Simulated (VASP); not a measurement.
Method: modified Becke-Johnson potential (mBJ), VASP's PBE PAW potentials (set 64) (plane waves; VASP).

VASP ran on this input.

File POSCAR:
```
CdTe
1
    6.6096000000     0.0000000000     0.0000000000
    0.0000000000     4.5820520000     0.0000000000
    0.0000000000     0.0000000000     4.5610874114
Cd Te
2 2
Direct
  0.9996640878   0.0000000000   0.0000000000
  0.4996640878   0.5000000000   0.5000000000
  0.2503359122   0.0000000000   0.5000000000
  0.7503359122   0.5000000000   0.0000000000
```

### INCAR
```
SYSTEM  =  CdTe
PREC  =  Accurate; ENCUT  =  400; LREAL  =  .FALSE.
LASPH  =  .TRUE.
EDIFF  =  1E-6; NELM  =  200; ALGO  =  Normal
LMAXMIX  =  4; LMIXTAU  =  .TRUE.
ISMEAR  =  0; SIGMA  =  0.05
METAGGA  =  MBJ
ISIF  =  0
LWAVE  =  .FALSE.; LCHARG  =  .FALSE.; LORBIT  =  11
```

### KPOINTS_OPT
```
k-points along high-symmetry lines
15
Line-mode
Reciprocal
  0.000000   0.000000   0.000000 ! GAMMA
  0.500000   0.500000   0.000000 ! S

  0.000000   0.000000   0.000000 ! GAMMA
  0.000000   0.000000   0.500000 ! Z

  0.000000   0.000000   0.000000 ! GAMMA
  0.500000   0.000000   0.000000 ! X

  0.000000   0.000000   0.000000 ! GAMMA
  0.000000   0.500000   0.000000 ! Y

  0.000000   0.000000   0.000000 ! GAMMA
  0.500000   0.000000   0.500000 ! U

  0.000000   0.000000   0.000000 ! GAMMA
  0.000000   0.500000   0.500000 ! T

  0.500000   0.500000   0.000000 ! S
  0.500000   0.500000   0.500000 ! R

  0.000000   0.000000   0.500000 ! Z
  0.500000   0.500000   0.500000 ! R
```

File KPOINTS:
```
Automatic mesh
0
Gamma
 4 5 5
```

POTCAR, in this order: Cd Te (PBE.64 set). Program: vasp_std. Read from the step before: WAVECAR.

The resulting files:

OSZICAR:
```
       N       E                     dE             d eps       ncg     rms          rms(c)
DAV:   1     0.118549618960E+04    0.11855E+04   -0.24400E+00  1188   0.145E+01    0.432E+00
DAV:   2     0.118549095213E+04   -0.52375E-02   -0.18353E+00  1188   0.100E+01    0.571E+00
DAV:   3     0.118548021697E+04   -0.10735E-01   -0.25508E-02  1584   0.933E-01    0.600E+00
DAV:   4     0.118554296154E+04    0.62745E-01   -0.11489E-01  1236   0.180E+00    0.585E+00
DAV:   5     0.118611343733E+04    0.57048E+00   -0.76868E-01  1212   0.414E+00    0.650E+00
DAV:   6     0.118593144615E+04   -0.18199E+00   -0.10134E+00  1200   0.422E+00    0.838E+00
DAV:   7     0.118610351979E+04    0.17207E+00   -0.49352E-02  1188   0.134E+00    0.106E+01
DAV:   8     0.118619114165E+04    0.87622E-01   -0.66939E-02  1212   0.146E+00    0.145E+01
DAV:   9     0.118632296510E+04    0.13182E+00   -0.15249E-02  1200   0.839E-01    0.115E+01
DAV:  10     0.118646812946E+04    0.14516E+00   -0.83872E-03  1284   0.834E-01    0.100E+01
DAV:  11     0.118659178337E+04    0.12365E+00   -0.62265E-03  1204   0.570E-01    0.819E+00
DAV:  12     0.118699291835E+04    0.40113E+00   -0.11643E-01  1188   0.295E+00    0.795E-01
DAV:  13     0.118709799644E+04    0.10508E+00   -0.17690E-02  1248   0.105E+00    0.283E+00
DAV:  14     0.118708155790E+04   -0.16439E-01   -0.26595E-03  1320   0.475E-01    0.252E+00
DAV:  15     0.118708297093E+04    0.14130E-02   -0.32162E-04  1224   0.120E-01    0.302E+00
DAV:  16     0.118696068766E+04   -0.12228E+00   -0.15925E-02  1200   0.103E+00    0.618E-01
DAV:  17     0.118693120566E+04   -0.29482E-01   -0.13072E-03  1254   0.328E-01    0.287E-01
DAV:  18     0.118694917930E+04    0.17974E-01   -0.54972E-04  1272   0.203E-01    0.173E-01
DAV:  19     0.118695654192E+04    0.73626E-02   -0.91737E-05  1212   0.596E-02    0.169E-01
DAV:  20     0.118697240104E+04    0.15859E-01   -0.11446E-04  1206   0.103E-01    0.516E-02
DAV:  21     0.118697207305E+04   -0.32799E-03   -0.10511E-05  1290   0.261E-02    0.582E-02
DAV:  22     0.118697264588E+04    0.57283E-03   -0.25791E-06  1026   0.137E-02    0.512E-02
DAV:  23     0.118697805623E+04    0.54104E-02   -0.93993E-06  1206   0.320E-02    0.166E-02
DAV:  24     0.118697944866E+04    0.13924E-02   -0.11170E-06   840   0.826E-03    0.107E-02
DAV:  25     0.118698008122E+04    0.63256E-03   -0.27199E-07   618   0.372E-03    0.952E-03
DAV:  26     0.118698110316E+04    0.10219E-02   -0.20457E-07   600   0.473E-03    0.405E-03
DAV:  27     0.118698185849E+04    0.75534E-03   -0.10641E-07   594   0.330E-03    0.359E-04
DAV:  28     0.118698194407E+04    0.85577E-04   -0.29050E-08   594   0.154E-03    0.343E-04
DAV:  29     0.118698196439E+04    0.20322E-04   -0.35118E-09   594   0.391E-04    0.256E-04
DAV:  30     0.118698196829E+04    0.39012E-05   -0.79040E-10   594   0.181E-04    0.279E-04
DAV:  31     0.118698195312E+04   -0.15170E-04   -0.43519E-10   594   0.163E-04    0.366E-04
DAV:  32     0.118698196410E+04    0.10976E-04   -0.30405E-10   594   0.159E-04    0.517E-04
DAV:  33     0.118698195048E+04   -0.13622E-04   -0.45436E-10   594   0.131E-04    0.637E-04
DAV:  34     0.118698191794E+04   -0.32541E-04   -0.59663E-10   594   0.179E-04    0.957E-04
DAV:  35     0.118698198007E+04    0.62136E-04   -0.92758E-10   594   0.205E-04    0.283E-04
DAV:  36     0.118698200536E+04    0.25286E-04   -0.62548E-10   594   0.220E-04    0.130E-04
DAV:  37     0.118698201282E+04    0.74576E-05   -0.32004E-10   594   0.163E-04    0.116E-04
DAV:  38     0.118698200030E+04   -0.12516E-04   -0.49501E-11   594   0.589E-05    0.422E-05
DAV:  39     0.118698199682E+04   -0.34820E-05   -0.75382E-12   594   0.240E-05    0.256E-05
DAV:  40     0.118698199510E+04   -0.17192E-05   -0.36082E-12   594   0.137E-05    0.831E-06
DAV:  41     0.118698199527E+04    0.17537E-06    0.18237E-12   594   0.828E-06
   1 F= 0.11869820E+04 E0= 0.11869820E+04  d E =-.803350E-14
       N       E                     dE             ncg
       N       E                     dE             ncg
       N       E                     dE             ncg
       N       E                     dE             ncg
       N       E                     dE             ncg
```

OUTCAR:
```
------------------------ aborting loop because EDIFF is reached ----------------------------------------
  volume of cell :      138.13
      direct lattice vectors                 reciprocal lattice vectors
     6.609600000  0.000000000  0.000000000     0.151295086  0.000000000  0.000000000
     0.000000000  4.582052000  0.000000000     0.000000000  0.218242831  0.000000000
     0.000000000  0.000000000  4.561087411     0.000000000  0.000000000  0.219245963
  FREE ENERGIE OF THE ION-ELECTRON SYSTEM (eV)
  ---------------------------------------------------
  free  energy   TOTEN  =      1186.9819952737 eV

  energy  without entropy=     1186.9819952737  energy(sigma->0) =     1186.98199527

     CMBJ =    1.0000

     CMBJA=   -0.0120

     CMBJB=    1.0230

     CMBJE=    0.5000

    CMBJ =    1.2437

 total charge

# of ion       s       p       d       tot
------------------------------------------
    1        0.391   0.278   9.533  10.202
    2        0.391   0.278   9.533  10.202
    3        1.336   2.180   0.020   3.537
    4        1.336   2.180   0.020   3.537
--------------------------------------------------
tot          3.454   4.916  19.107  27.478
```
(Selected blocks of OUTCAR.)

**OUTCAR**
```
 val. band max:        2.3331283351   @ k =   0.0000   0.0000   0.0000

 cond. band min:       4.0789815092   @ k =   0.0000   0.0000   0.0000


 Fermi energy:         2.5795588806

 k-point     1 :       0.0000    0.0000    0.0000
  band No.  band energies     occupation
      1      -8.5112      2.00000
      2      -8.1151      2.00000
      3      -5.9801      2.00000
      4      -5.9749      2.00000
      5      -5.9743      2.00000
      6      -5.8320      2.00000
      7      -5.8294      2.00000
      8      -5.7949      2.00000
      9      -5.7185      2.00000
     10      -5.7182      2.00000
     11      -5.6927      2.00000
     12      -5.2298      2.00000
     13      -1.5842      2.00000
     14       0.6924      2.00000
     15       0.7294      2.00000
     16       2.2500      2.00000
     17       2.3105      2.00000
     18       2.3331      2.00000
     19       4.0790      0.00000
     20       5.6926      0.00000
     21       5.7520      0.00000
     22       7.4742      0.00000

 k-point     2 :       0.2500    0.0000    0.0000
  band No.  band energies     occupation
      1      -8.4492      2.00000
      2      -8.1676      2.00000
      3      -5.9558      2.00000
      4      -5.9549      2.00000
      5      -5.9232      2.00000
      6      -5.8547      2.00000
      7      -5.8525      2.00000
      8      -5.7870      2.00000
      9      -5.7246      2.00000
     10      -5.7148      2.00000
     11      -5.6966      2.00000
     12      -5.4092      2.00000
     13      -1.1233      2.00000
     14       0.8802      2.00000
     15       0.9160      2.00000
     16       1.3115      2.00000
     17       1.9990      2.00000
     18       2.0254      2.00000
     19       5.0386      0.00000
     20       5.7189      0.00000
     21       6.0650      0.00000
     22       7.0092      0.00000

 k-point     3 :       0.5000    0.0000    0.0000
  band No.  band energies     occupation
      1      -8.3037      2.00000
...
```

mBJ is a potential without an energy functional, so only the levels count. Unless said otherwise, spin-orbit coupling is left out, though it shifts the bands of the heavy elements here.

The compound is CdTe in the zinc blende structure. This cell is a film held at an in-plane strain of +2 % and +0 %.
